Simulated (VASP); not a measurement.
# Ti4Be3Al6Ni3 in VASP: a series of runs, part 2 of 2

VASP 6.6.1.

## 4. Single point, PBE

INCAR

```
PREC = Accurate
ENCUT = 520
EDIFF = 1E-7
ISMEAR = -1
SIGMA = 0.131
LREAL = Auto
LASPH = T
NELM = 80
ALGO = Normal
ISIF = 2
LWAVE = F
LCHARG = F
GGA = PE
NBANDS = 65
ISYM = 0
```

KPOINTS

```
Automatic mesh
0
Gamma
  1 1 1
  0.25 0.25 0.25
```

POSCAR

```
Ti4Be3Al6Ni3
1.0
    5.9660070000     -0.0851050000      0.0886860000
   -0.0851050000      6.3201460000     -0.0851570000
    0.0886860000     -0.0851570000      6.0902670000
Al Ti Be Ni
6 4 3 3
Direct
   -0.0134800449      0.7400560146      0.3639075990
    0.8358908981      0.1214637170      0.6637261824
    0.1594972795      0.8657491041      0.8772939546
    0.6953788035      0.5733043054      0.6581337912
   -0.0725187564      0.4963146139      1.0302444970
    0.4896626090      0.1922900542      0.8503291606
    0.4650445337      0.9006234380      0.5365854158
    0.7794663978      0.0714936276      0.1787483908
    0.1920520450      0.4987003522      0.7006522864
    0.4953708121      0.5902605140      0.2060910234
    0.0883159698      0.1931052408      0.9326559694
    0.2211152528      0.2616502569      0.2101977670
    0.5993311975      0.8322990971      0.9382167986
    0.4058651115      1.0099616340      0.2022832085
    0.2019811948      0.1376485478      0.5035558922
   -0.0762098725      0.3610675063      0.3516821470
```

Potentials or basis: VASP PAW PBE potentials, release 64 (Al, Ti_sv, Be, Ni).

On the command line:

```
cat potpaw_PBE.64/Al/POTCAR potpaw_PBE.64/Ti_sv/POTCAR potpaw_PBE.64/Be/POTCAR potpaw_PBE.64/Ni/POTCAR > POTCAR
mpirun -np 1 vasp_std > vasp.out
```

OUTCAR:

```text
PREC = Accurate
   ENCUT = 520
   EDIFF = 1E-7
   ISMEAR = -1
   LREAL = Auto
   LASPH = T
   NELM = 80
   ISIF = 2
   GGA = PE
   ISYM = 0

 ion  position               nearest neighbor table
   1  0.987  0.740  0.364-  16 2.41   5 2.54   4 2.68   8 2.75  15 2.91   9 2.91   2 3.12  14 3.14
                             3 3.22
   2  0.836  0.121  0.664-  11 2.29  15 2.37   6 2.38  16 2.50   7 2.70  13 2.83   3 2.91   8 2.99
                             4 3.00   1 3.12   5 3.26
   3  0.159  0.866  0.877-  11 2.14   9 2.54  14 2.63  13 2.68   7 2.73   6 2.82   5 2.85  15 2.89
                             2 2.91   1 3.22
   4  0.695  0.573  0.658-  13 2.40  16 2.64   7 2.65   1 2.68   5 2.75   6 2.93   2 3.00   9 3.03
                             9 3.03  10 3.04
   5  0.927  0.496  0.030-  16 2.16  11 2.23   9 2.52   1 2.54  12 2.61   4 2.75  10 2.83   3 2.85
                             8 2.96   2 3.26
   6  0.490  0.192  0.850-   2 2.38  11 2.43  13 2.46  14 2.49   7 2.62  12 2.71  15 2.77   8 2.82
                             3 2.82   9 2.85   4 2.93
   7  0.465  0.901  0.537-  14 2.21  15 2.22   6 2.62  13 2.65   4 2.65   2 2.70   3 2.73  10 2.78

   8  0.779  0.071  0.179-  16 2.25  14 2.25  13 2.34  11 2.46   1 2.75   6 2.82   5 2.96   2 2.99

   9  0.192  0.499  0.701-  11 2.48   5 2.52   3 2.54  15 2.55  16 2.80   6 2.85   1 2.91   4 3.03
                             4 3.03
  10  0.495  0.590  0.206-  13 2.33  12 2.61  14 2.72   7 2.78   5 2.83   4 3.04
  11  0.088  0.193  0.933-  12 1.92   3 2.14   5 2.23   2 2.29   6 2.43   8 2.46   9 2.48  15 2.70

  12  0.221  0.262  0.210-  11 1.92  14 1.96  15 1.97  16 2.06  10 2.61   5 2.61   6 2.71
  13  0.599  0.832  0.938-  14 2.25  10 2.33   8 2.34   4 2.40   6 2.46   7 2.65   3 2.68   2 2.83

  14  0.406  0.010  0.202-  12 1.96   7 2.21  13 2.25   8 2.25  15 2.31   6 2.49   3 2.63  10 2.72
                             1 3.14
  15  0.202  0.138  0.504-  12 1.97   7 2.22  14 2.31   2 2.37  16 2.43   9 2.55  11 2.70   6 2.77
                             3 2.89   1 2.91
  16  0.924  0.361  0.352-  12 2.06   5 2.16   8 2.25   1 2.41  15 2.43   2 2.50   4 2.64   9 2.80

IMPORTANT INFORMATION: All symmetrisations will be switched off!
NOSYMM: (Re-)initialisation of all symmetry stuff for point group C_1.

----------------------------------------------------------------------------------------

[... 127 lines left out ...]
 non-spin polarized calculation
  energy-cutoff  :      520.00
  volume of cell :      229.50
 maximum number of plane-waves:      6187
 NGX is ok and might be reduce to    48
   NGX = 23   NGY = 23   NGZ = 23

 number of electron     102.0000008 magnetization

 Free energy of the ion-electron system (eV)
  ---------------------------------------------------
  ext. energy  EPLUGINS =         0.00000000
  ---------------------------------------------------
  free energy    TOTEN  =       -80.58071551 eV

  energy without entropy =      -80.06775858  energy(sigma->0) =      -80.32423704

 E-fermi :   7.8116     XC(G=0): -10.9014

 val. band max:        7.7123899208   @ k =   0.2500   0.2500   0.2500
 cond. band min:       7.9597148039   @ k =   0.2500   0.2500   0.2500
 fundamental gap:      0.2473248831
 Fermi energy:         7.8115907609

 k-point     1 :       0.2500    0.2500    0.2500
  band No.  band energies     occupation
      1     -49.5212      2.00000
      2     -49.1369      2.00000
      3     -49.0541      2.00000
      4     -48.8369      2.00000
      5     -25.8526      2.00000
      6     -25.7679      2.00000
[... 55 lines left out ...]
     62       9.5800      0.00000
     63       9.7385      0.00000
 [bands above 63 left out]

------------------------ aborting loop because EDIFF is reached ----------------------------------------

  FORCE on cell =-STRESS in cart. coord.  units (eV):
  Direction    XX          YY          ZZ          XY          YZ          ZX
  --------------------------------------------------------------------------------------
  -------------------------------------------------------------------------------------
  Total        5.4678800     14.1931407     15.3289738     -7.9832648     -2.8078637     -3.5610679
  in kB       38.1715023     99.0829179    107.0122167    -55.7315103    -19.6018160    -24.8599661
  external PRESSURE =      81.4222123 kB  Pullay stress =       0.0000000 kB

 VOLUME and BASIS-vectors are now :
 -----------------------------------------------------------------------------
  energy-cutoff  :      520.00
  volume of cell :      229.50
      direct lattice vectors                 reciprocal lattice vectors
     5.966007000 -0.085105000  0.088686000     0.167683879  0.002225494 -0.002410682
    -0.085105000  6.320146000 -0.085157000     0.002225494  0.158283544  0.002180788
     0.088686000 -0.085157000  6.090267000    -0.002410682  0.002180788  0.164262011

 POSITION                                       TOTAL-FORCE (eV/Angst)
 -----------------------------------------------------------------------------------
      5.85488      4.56232      2.24076         0.655202      0.928263      0.985057
      5.03546      0.64001      4.10606         1.001686     -0.339663     -0.960758
      0.95569      5.38338      5.28338        -0.225236     -0.856172      0.770747
      4.15821      3.50814      4.02106        -0.014271     -0.992787      0.051233
      5.49380      3.05527      0.22419        -1.212997      1.110864     -1.405727
      2.98038      1.10122      5.20578        -1.796278      1.570384      1.313727
[... 8 lines left out ...]
      1.23797      0.80989      3.07298        -1.034447      0.346614      2.592806
      5.51180      2.17343      2.19302        -0.278027      1.137780      2.423676
 -----------------------------------------------------------------------------------
    total drift:                                0.022811     -0.021701     -0.003915

  FREE ENERGIE OF THE ION-ELECTRON SYSTEM (eV)
  ---------------------------------------------------
  free  energy   TOTEN  =       -80.5807155115 eV

  energy  without entropy=      -80.0677585785  energy(sigma->0) =      -80.32423704
```

Run time: 1.8 min. Hardware: 1 thread of Intel Xeon 8259CL, shared host; peak memory 0.32 GiB.

Results:

```
Free energy   : -80.5807 eV
Pressure      : 8.1 GPa
Largest force : 2.846 eV/Å
```

Forces on the atoms (eV/Å):
```
Al   0.655  0.928  0.985
Al   1.002 -0.340 -0.961
Al  -0.225 -0.856  0.771
Al  -0.014 -0.993  0.051
Al  -1.213  1.111 -1.406
Al  -1.796  1.570  1.314
Ti   1.168 -1.936  0.443
Ti   0.979  0.042  0.618
Ti   1.848 -0.564 -1.935
Ti  -0.337 -0.873  0.559
Be   0.416  0.411 -1.175
Be  -0.155  1.479 -0.492
Be  -0.414 -0.040 -1.400
Ni  -0.601 -1.426 -2.389
Ni  -1.034  0.347  2.593
Ni  -0.278  1.138  2.424
```

Stress tensor (GPa, compression positive):
```
 3.82 -5.57 -2.49
-5.57  9.91 -1.96
-2.49 -1.96 10.70
```

Caveat: the k points lie up to 1.05 Å⁻¹ apart; the atoms stand as in a frame of molecular dynamics. Spin polarisation is off, so any magnetic state and its effect on volume and gap are missing.

## 5. Single point, PBE

INCAR

```
  ALGO = Normal
  EDIFF = 1E-6
  ENCUT = 520
  GGA = PE
  ISIF = 2
  ISMEAR = -1
  ISYM = 0
  LASPH = T
  LCHARG = F
  LREAL = Auto
  LWAVE = F
  NBANDS = 65
  NELM = 100
  PREC = Accurate
  SIGMA = 0.0724
```

KPOINTS is that of step 4.

POSCAR

```
Ti4Be3Al6Ni3
1.0
    5.9660070000     -0.0851050000      0.0886860000
   -0.0851050000      6.3201460000     -0.0851570000
    0.0886860000     -0.0851570000      6.0902670000
Al Ti Be Ni
6 4 3 3
Direct
    1.0239645042      0.8121884144      0.4338440684
    0.8341647818      0.1409906552      0.6753048107
    0.1731736220      0.9106486706      0.9070847030
    0.6402535387      0.4899784219      0.5990744851
    0.8730971152      0.5686787947     -0.0017487757
    0.4823667794      0.2645074967      0.9076666893
    0.4764061572      0.8500199429      0.4998249817
    0.8058766427      0.0654584796      0.1881937642
    0.2213903910      0.5167417067      0.6327794734
    0.4202470291      0.5769781830      0.1985771236
    0.0982352451      0.2777693143      0.9722548963
    0.1952537420      0.2150548465      0.2618570175
    0.6172444488      0.7973495181      0.8415841131
    0.4224672702     -0.0046172168      0.1612132735
    0.2090237818      0.1172544441      0.5719346218
    0.9272442658      0.4569241099      0.3430952537
```

On the command line:

```
cat potpaw_PBE.64/Al/POTCAR potpaw_PBE.64/Ti_sv/POTCAR potpaw_PBE.64/Be/POTCAR potpaw_PBE.64/Ni/POTCAR > POTCAR
mpirun -np 1 vasp_std > vasp.out
```

Run time: 96 s. Hardware: 1 thread of Intel Xeon 8259CL, shared host; peak memory 0.33 GiB.

It converged, with:

```
Free energy   : -81.6647 eV
Pressure      : 4.8 GPa
Largest force : 1.989 eV/Å
```

Forces on the atoms (eV/Å):
```
Al  -0.332 -0.193 -0.313
Al   0.066 -0.185 -0.036
Al  -0.755 -1.194 -1.290
Al   0.839 -0.068 -0.583
Al  -0.166  0.236 -0.275
Al   0.227 -0.384 -0.526
Ti   0.999  1.282  0.683
Ti  -0.364  0.995 -0.545
Ti  -0.808 -0.727  1.087
Ti  -0.267 -0.426 -0.359
Be  -0.254  0.750 -1.039
Be  -0.145  0.820  0.622
Be  -0.427  0.259  1.700
Ni   0.282 -0.201  0.323
Ni   0.318  0.863  0.570
Ni   0.787 -1.826 -0.018
```

Stress tensor (GPa, compression positive):
```
 4.40 -6.24  2.75
-6.24  2.75 -7.13
 2.75 -7.13  7.28
```

Levels at points of the mesh, in eV from the Fermi level:
| k point | band 49 | band 50 | band 51 | band 52 | band 53 | band 54 |
| --- | --- | --- | --- | --- | --- | --- |
| (0.25, 0.25, 0.25) | -0.63 | -0.42 | -0.14 | 0.19 | 0.22 | 0.28 |

Caveat: the k points lie up to 1.05 Å⁻¹ apart; the atoms stand as in a frame of molecular dynamics. Spin polarisation is off, so any magnetic state and its effect on volume and gap are missing.

## 6. Single point, PBE

INCAR

```
SYSTEM = Ti4Be3Al6Ni3
ALGO = Normal
EDIFF = 1E-7
ENCUT = 520
GGA = PE
ISIF = 2
ISMEAR = -1
ISYM = 0
LASPH = .TRUE.
LCHARG = .FALSE.
LREAL = Auto
LWAVE = .FALSE.
NBANDS = 65
NELM = 80
PREC = Accurate
SIGMA = 0.0724
```

KPOINTS is that of step 5.

POSCAR

```
Ti4Be3Al6Ni3
1.0
    5.9660070000     -0.0851050000      0.0886860000
   -0.0851050000      6.3201460000     -0.0851570000
    0.0886860000     -0.0851570000      6.0902670000
Al Ti Be Ni
6 4 3 3
Direct
    1.0298485517      0.8257689458      0.4152334959
    0.8332007702      0.1473478148      0.6702344009
    0.1327709506      0.9122622170      0.8644730336
    0.6474976987      0.4699459427      0.5580243371
    0.8773839113      0.5800033877     -0.0257015532
    0.4954098773      0.2763066422      0.9344911355
    0.4953909580      0.9108654155      0.4933730038
    0.7900165844      0.1021233011      0.2011673878
    0.2294270231      0.5493918327      0.6524678795
    0.4185902734      0.5991522951      0.1863129999
    0.1362318710      0.2806459918      0.9734916566
    0.2533592501      0.2887003110      0.3377171204
    0.5686034329      0.8692619989      0.8919613179
    0.3586894212      0.0180999488      0.1826984937
    0.2466275992      0.1732017465      0.6217819228
    0.9453088653      0.4422928453      0.3157209150
```

Potentials or basis: VASP PAW PBE potentials, release 64 (Al, Ti_sv, Be, Ni).

On the command line:

```
cat potpaw_PBE.64/Al/POTCAR potpaw_PBE.64/Ti_sv/POTCAR potpaw_PBE.64/Be/POTCAR potpaw_PBE.64/Ni/POTCAR > POTCAR
mpirun -np 1 vasp_std > vasp.out
```

Wall time 89 s (1 thread of Intel Xeon 8259CL, shared host); peak memory 0.32 GiB.

Results (log left out):

```
Free energy   : -82.1630 eV
Pressure      : 3.8 GPa
Largest force : 1.886 eV/Å
```

Forces on the atoms (eV/Å):
```
Al   0.032 -0.016 -0.230
Al   0.928 -0.103  0.478
Al   0.250 -0.812  0.997
Al  -0.480  0.853 -0.379
Al  -0.550 -0.017 -0.054
Al   1.189 -0.195 -1.450
Ti   0.561 -0.931  1.344
Ti   0.752  0.472 -0.952
Ti   0.006 -0.057  1.207
Ti   0.059  1.002 -0.531
Be  -1.405  0.513  0.939
Be  -0.223  0.239 -1.650
Be  -0.051 -0.355  0.379
Ni  -0.730 -0.057 -1.144
Ni  -0.954 -0.576  0.821
Ni   0.617  0.040  0.225
```

Stress tensor (GPa, compression positive):
```
 0.05 -7.15 -2.13
-7.15  5.70 -6.27
-2.13 -6.27  5.64
```

Levels at points of the mesh, in eV from the Fermi level:
```tsv
k point	band 47	band 48	band 49	band 50	band 51	band 52	band 53	band 54	band 55	band 56
(0.25, 0.25, 0.25)	-0.93	-0.75	-0.54	-0.30	-0.10	0.10	0.32	0.34	0.44	0.77
```

Caveat: the k points lie up to 1.05 Å⁻¹ apart; the atoms stand as in a frame of molecular dynamics. Spin polarisation is off, so any magnetic state and its effect on volume and gap are missing.

## 7. Overview

```csv
cell,smearing,pressure (GPa),largest force (eV/Å)
"as given, atomic positions A",fermi-dirac 0.131 eV,8.2,4.31
"as given, atomic positions B",fermi-dirac 0.131 eV,6.2,3.20
"as given, atomic positions C",fermi-dirac 0.131 eV,8.1,2.85
"as given, atomic positions D",fermi-dirac 0.0724 eV,4.8,1.99
"as given, atomic positions E",fermi-dirac 0.0724 eV,3.8,1.89
```

Alike in all rows: task single point; level PBE; potentials or basis VASP PAW PBE potentials, release 64 (Al, Ti_sv, Be, Ni); no spin polarisation; k mesh 1 × 1 × 1, shifted; cutoff (eV) 520.

Caveats: all runs use coarse meshes; the atoms stand as in a frame of molecular dynamics.

Absolute energies hang on the potentials; compare differences alone.
